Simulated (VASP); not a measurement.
Computed with PBE GGA, VASP's PBE PAW potentials (set 64) (plane waves; VASP 6.6.1).

VASP ran on this input.

### INCAR
```
SYSTEM = HfS2
PREC = Accurate
ENCUT = 400
EDIFF = 1E-8
NELM = 100
ALGO = Normal
LREAL = .FALSE.
LASPH = .TRUE.
ISMEAR = 0
SIGMA = 0.01
GGA = PE
LMAXMIX = 6
LWAVE = .FALSE.
LCHARG = .FALSE.
IBRION = 8
NSW = 1
LEPSILON = .TRUE.
```

### KPOINTS
```
Automatic mesh
0
Gamma
10 10 5
0 0 0
```

File POSCAR:
```
HfS2
13.1140890
  0.1391053636  -0.2409375407   0.0000000000
  0.1391053636   0.2409375407   0.0000000000
  0.0000000000   0.0000000000   0.4999999811
Hf S
1 2
Cart
  0.0000000000   0.0000000000   0.0000000000
  0.1391053636   0.0803126742   0.1099669356
  0.1391053636  -0.0803126742   0.3900330455
```

POTCAR, in this order: Hf_pv S (PBE.64 set). Program: vasp_std.

The run wrote:

File OUTCAR:
```


 HEAD OF MICROSCOPIC STATIC DIELECTRIC TENSOR (INDEPENDENT PARTICLE, excluding Hartree and local field effects)
 ------------------------------------------------------
           9.743187    -0.000000     0.000000
           0.000000     9.743185     0.000000
          -0.000000     0.000000     6.242046
 ------------------------------------------------------

 MACROSCOPIC STATIC DIELECTRIC TENSOR (including local field effects in DFT)
 ------------------------------------------------------
           9.141813     0.000000     0.000000
           0.000000     9.141812     0.000000
           0.000000     0.000000     3.611856
 ------------------------------------------------------

 PIEZOELECTRIC TENSOR (including local field effects)  for field in x, y, z        (e  Angst)
          XX          YY          ZZ          XY          YZ          ZX
  --------------------------------------------------------------------------------
  x     0.00000     0.00000     0.00000     0.00000     0.00000     0.00000
  y     0.00000     0.00000     0.00000     0.00000     0.00000     0.00000
  z     0.00000     0.00000     0.00000     0.00000     0.00000     0.00000

 PIEZOELECTRIC TENSOR (including local field effects)  for field in x, y, z        (C/m^2)
          XX          YY          ZZ          XY          YZ          ZX
  --------------------------------------------------------------------------------
  x     0.00000     0.00000     0.00000     0.00000     0.00000     0.00000
  y     0.00000     0.00000     0.00000     0.00000     0.00000     0.00000
  z     0.00000     0.00000     0.00000     0.00000     0.00000     0.00000

 BORN EFFECTIVE CHARGES (including local field effects) (in |e|, cummulative output)
 ---------------------------------------------------------------------------------
 ion    1
    1     6.76486     0.00000     0.00000
    2     0.00000     6.76486     0.00000
    3     0.00000    -0.00000     1.45011
 ion    2
    1    -3.38243     0.00000     0.00000
    2     0.00000    -3.38243     0.00000
    3    -0.00000     0.00000    -0.72505
 ion    3
    1    -3.38243     0.00000     0.00000
    2     0.00000    -3.38243     0.00000
    3    -0.00000     0.00000    -0.72505

   1 f  =    9.466720 THz    59.481158 2PiTHz  315.775797 cm-1    39.151191 meV

   2 f  =    9.035149 THz    56.769517 2PiTHz  301.380139 cm-1    37.366358 meV

   3 f  =    7.543145 THz    47.394978 2PiTHz  251.612232 cm-1    31.195927 meV

   4 f  =    7.543144 THz    47.394974 2PiTHz  251.612215 cm-1    31.195925 meV

   5 f  =    4.264235 THz    26.792979 2PiTHz  142.239570 cm-1    17.635451 meV

   6 f  =    4.264235 THz    26.792977 2PiTHz  142.239560 cm-1    17.635450 meV

   7 f/i=    0.001971 THz     0.012384 2PiTHz    0.065743 cm-1     0.008151 meV

   8 f/i=    0.006041 THz     0.037960 2PiTHz    0.201522 cm-1     0.024986 meV

   9 f/i=    0.006041 THz     0.037960 2PiTHz    0.201522 cm-1     0.024986 meV

 MACROSCOPIC STATIC DIELECTRIC TENSOR IONIC CONTRIBUTION
 ------------------------------------------------------
          31.289968     0.000000     0.000000
           0.000000    31.289964    -0.000000
           0.000000    -0.000000     0.319303
 ------------------------------------------------------

 ELASTIC MODULI CONTR FROM IONIC RELAXATION (kBar)
 Direction    XX          YY          ZZ          XY          YZ          ZX
 --------------------------------------------------------------------------------
 XX        -407.7620   -281.5196   -589.8556     -0.0000   -208.7733     -0.0000
 YY        -281.5196   -407.7619   -589.8555      0.0000    208.7732      0.0000
 ZZ        -589.8556   -589.8555  -1009.5428     -0.0000     -0.0000     -0.0000
 XY          -0.0000      0.0000     -0.0000    -63.1212     -0.0000   -190.9611
 YZ        -208.7733    208.7732     -0.0000     -0.0000   -690.5172     -0.0000
 ZX          -0.0000      0.0000     -0.0000   -190.9611     -0.0000   -577.7161
 --------------------------------------------------------------------------------

 PIEZOELECTRIC TENSOR IONIC CONTR  for field in x, y, z        (C/m^2)
          XX          YY          ZZ          XY          YZ          ZX
  --------------------------------------------------------------------------------
  x     0.00000     0.00000     0.00000    -0.00000    -0.00000    -0.00000
  y    -0.00000     0.00000    -0.00000     0.00000    -0.00000     0.00000
  z     0.00000     0.00000     0.00000    -0.00000     0.00000    -0.00000
```
(Selected blocks of OUTCAR.)

### OUTCAR
```
 val. band max:        2.0734463757   @ k =   0.0000   0.0000   0.0000

 cond. band min:       3.3395495987   @ k =   0.5000  -0.0000   0.4000


 Fermi energy:         2.1932676790

 k-point     1 :       0.0000    0.0000    0.0000
  band No.  band energies     occupation
      1     -28.5987      2.00000
      2     -28.4888      2.00000
      3     -28.4888      2.00000
      4     -10.7311      2.00000
      5      -9.2585      2.00000
      6      -2.1708      2.00000
      7      -0.5336      2.00000
      8      -0.5336      2.00000
      9       1.7297      2.00000
     10       2.0734      2.00000
     11       2.0734      2.00000
     12       4.1576      0.00000
     13       4.1576      0.00000
     14       4.7933      0.00000
     15       7.4166      0.00000

 k-point     2 :       0.1000   -0.0000    0.0000
  band No.  band energies     occupation
      1     -28.5954      2.00000
      2     -28.5064      2.00000
      3     -28.4928      2.00000
      4     -10.6184      2.00000
      5      -9.2703      2.00000
      6      -2.0398      2.00000
      7      -0.7138      2.00000
      8      -0.4743      2.00000
      9       1.3817      2.00000
     10       1.8067      2.00000
     11       1.8576      2.00000
     12       4.1788      0.00000
     13       4.4932      0.00000
     14       4.9838      0.00000
     15       7.2836      0.00000

 k-point     3 :       0.2000   -0.0000    0.0000
  band No.  band energies     occupation
      1     -28.5867      2.00000
      2     -28.5519      2.00000
      3     -28.5031      2.00000
      4     -10.3108      2.00000
      5      -9.2990      2.00000
      6      -1.7010      2.00000
      7      -1.0059      2.00000
      8      -0.3402      2.00000
      9       0.1602      2.00000
     10       1.3569      2.00000
     11       1.8643      2.00000
     12       3.9600      0.00000
     13       5.1125      0.00000
     14       5.4159      0.00000
     15       7.2220      0.00000
...
```

The dielectric response may not be converged in the k-mesh; for small gaps it tends to come out too large. Tensors are in the Cartesian frame of the cell as typed. Without a dispersion term in the relaxation, distances and binding between the weakly bound layers, chains or molecules are unreliable, and so is what depends on them. Unless said otherwise, spin-orbit coupling is left out, though it shifts the bands of the heavy elements here.

The compound is HfS2 in the 1T layered structure. It was relaxed first, which changed the volume by +13 %.
